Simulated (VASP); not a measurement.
Consider the following.

```xyz
72
Lattice="5.0056 -8.6699 0.0000 5.0056 8.6699 0.0000 0.0000 0.0000 10.9867" Properties=species:S:1:pos:R:3 pbc="T T T"
Si     1.1756     2.0361     1.8311
Si     2.6545     0.0000     0.0000
Si     1.1756    -2.0361     3.6622
Si     1.1756     2.0361     7.3244
Si     2.6249     0.0169     5.5237
Si     1.1756    -2.0361     9.1555
Si     3.6783     6.3711     1.8311
Si     5.1572     4.3349     0.0000
Si     3.6887     2.3135     3.6622
Si     3.6783     6.3711     7.3244
Si     5.1572     4.3349     5.4933
Si     3.6783     2.2988     9.1555
Si     3.6783    -2.2988     1.8311
Si     5.1572    -4.3349     0.0000
Si     8.6839     2.2988     3.6622
Si     3.6783    -2.2988     7.3244
Si     5.1572    -4.3349     5.4933
Si     8.6839     2.2988     9.1555
Si     6.1811     2.0361     1.8311
Si     7.6600     0.0000     0.0000
Si     6.1811    -2.0361     3.6622
Si     6.1811     2.0361     7.3244
Si     7.6600     0.0000     5.4933
Si     6.1811    -2.0361     9.1555
O      1.7029     0.6355     1.1768
O      2.2017    -2.5424     2.4854
O      3.6038    -1.1570     0.6543
O      1.6666    -0.6639     4.2940
O      2.2269     2.5914     3.0362
O      1.6607     0.6737     6.7164
O      3.6038     1.1570    10.3324
O      2.2017    -2.5424     7.9787
O      3.5943    -1.1656     6.1169
O      1.7029    -0.6355     9.8098
O      2.2017     2.5424     8.5013
O      4.2057     4.9705     1.1768
O      6.1065     5.4919     4.8391
O      4.7142     1.7897     2.4840
O      6.1065     3.1780     0.6543
O      4.1667     3.6621     4.3003
O      4.7045     6.8774     3.0080
O      4.2057     4.9705     6.6702
O      6.1065     5.4919    10.3324
O      4.7045     1.7925     7.9787
O      6.1065     3.1780     6.1476
O      4.2057     3.6994     9.8098
O      4.7045     6.8774     8.5013
O      4.2057    -3.6994     1.1768
O      6.1065    -3.1780     4.8391
O      4.7045    -6.8774     2.4854
O      6.1065    -5.4919     0.6543
O      4.2057    -4.9705     4.3165
O      4.7045    -1.7925     3.0080
O      4.2057    -3.6994     6.6702
O      6.1065    -3.1780    10.3324
O      4.7045    -6.8774     7.9787
O      6.1065    -5.4919     6.1476
O      4.2057    -4.9705     9.8098
O      4.7045    -1.7925     8.5013
O      6.7085     0.6355     1.1768
O      8.6093     1.1570     4.8391
O      7.2073    -2.5424     2.4854
O      8.6093    -1.1570     0.6543
O      6.7085    -0.6355     4.3165
O      7.2073     2.5424     3.0080
O      6.7085     0.6355     6.6702
O      8.6093     1.1570    10.3324
O      7.2073    -2.5424     7.9787
O      8.6093    -1.1570     6.1476
O      6.7085    -0.6355     9.8098
O      7.2073     2.5424     8.5013
N      3.6477     1.1743     4.8118
```
Cell charge +2.

The numbers are results of PBE GGA, VASP's PBE PAW potentials (set 64) (plane waves; VASP), not measurements. Numerical set-up: PREC = Normal, LREAL = Auto, ISYM = 0, NELECT = 381.0, EDIFF = 1E-5, 400 eV cut-off, 1×1×1 Γ-centred mesh, Gaussian smearing of 0.050 eV, potentials Si O N. Starting moments (MAGMOM): 72*0.0139. The cell's moment is fixed (NUPDOWN = 1).

The cell is charged, with a uniform compensating background. The supercell is sampled at Γ alone, which is coarse: total energies, pressure and levels can be off, energies of defects by several tenths of an eV.

Problem. The ions are relaxed. Give the cell that the relaxation ends in.

Solution. 
```xyz
72
Lattice="5.0056 -8.6699 0.0000 5.0056 8.6699 0.0000 0.0000 0.0000 10.9867" Properties=species:S:1:pos:R:3 pbc="T T T"
Si     6.1702    -6.6191     1.8009
Si     2.6480    -0.0009    10.9857
Si     6.1768     6.5840     3.6329
Si     6.1810    -6.5787     7.3476
Si     2.5415    -0.1174     5.5765
Si     6.1851     6.6244     9.1647
Si     8.6825    -2.2989     1.8200
Si     5.1415     4.3346     0.0045
Si     3.7116     2.4156     3.5356
Si     8.6947    -2.2677     7.3376
Si     5.1580     4.3546     5.5271
Si     3.6874     2.2907     9.1546
Si     3.7021    -2.2713     1.8257
Si     5.1307    -4.3259    10.9794
Si     3.6934    -6.3969     3.6695
Si     3.6963    -2.3284     7.3641
Si     5.1373    -4.3435     5.4963
Si     8.6854     2.2904     9.1668
Si     6.2467     2.0661     1.7953
Si     7.6541    -0.0101    10.9791
Si     6.1889    -2.0554     3.6631
Si     6.1935     2.0566     7.3333
Si     7.6315    -0.0007     5.5004
Si     6.2000    -2.0557     9.1657
O      1.7216     0.6704     1.1634
O      2.2473    -2.5237     2.5069
O      3.6054    -1.1223     0.6787
O      1.6354    -0.6957     4.3780
O      2.2279     2.6053     2.9401
O      1.6909     0.6860     6.6744
O      3.5891     1.1270    10.2890
O      2.2313    -2.5509     8.0244
O      3.5774    -1.1678     6.2020
O      1.6884    -0.6640     9.8510
O      2.2340     2.5657     8.4807
O      4.1885     4.9661     1.1698
O      6.1016     5.4508     4.7953
O      4.7614     1.8415     2.4662
O      6.1267     3.2189     0.6608
O      4.1825     3.6897     4.3821
O      4.7306     6.8584     2.9641
O      4.2044     5.0185     6.6553
O      6.0681     5.4789    10.3118
O      4.7247     1.8101     7.9916
O      6.0914     3.2062     6.1809
O      4.1927     3.6685     9.8495
O      4.7427     6.9013     8.4722
O      4.2033    -3.6621     1.1535
O      6.0744    -3.2135     4.8017
O      4.7546    -6.8891     2.5343
O      6.0702    -5.4759     0.6588
O      4.1858    -5.0112     4.3585
O      4.7401    -1.7739     2.9791
O      4.1972    -3.7003     6.6617
O      6.1016    -3.2088    10.3100
O      4.7316    -6.8548     8.0140
O      6.1052    -5.4698     6.1634
O      4.1725    -4.9836     9.8402
O      4.7440    -1.8095     8.4860
O      6.7138     0.6587     1.1454
O      8.5861     1.1141     4.8048
O      7.2376    -2.5488     2.5200
O      8.5902    -1.1547     0.6681
O      6.6772    -0.6737     4.3648
O      7.2558     2.5415     2.9721
O      6.6754     0.6732     6.6326
O      8.6007     1.1270    10.3040
O      7.2452    -2.5445     8.0167
O      8.5862    -1.1191     6.1901
O      6.6948    -0.6623     9.8376
O      7.2336     2.5392     8.4826
N      3.4706     1.1058     4.6981
```
Cell charge +2. The cell ends with 1.00 μB, on the first 30 sites 0.00 0.00 0.00 0.00 -0.02 0.00 0.00 0.00 -0.02 0.00 0.00 0.00 0.00 0.00 0.00 0.00 0.00 0.00 0.00 0.00 0.00 0.00 0.00 0.00 -0.01 -0.01 -0.02 0.07 0.09 0.06 μB.

Problem. How much energy does the relaxation gain?

Solution. The energy (σ→0) changes by -19.6 meV/atom, in 41 ionic steps.

The cell is a supercell with a defect, built from SiO2 (quartz): N_O, charge +2. In this run states at the top of the valence band are partly filled, so the positive charge is at least partly spread over the host and not all held at the nitrogen.
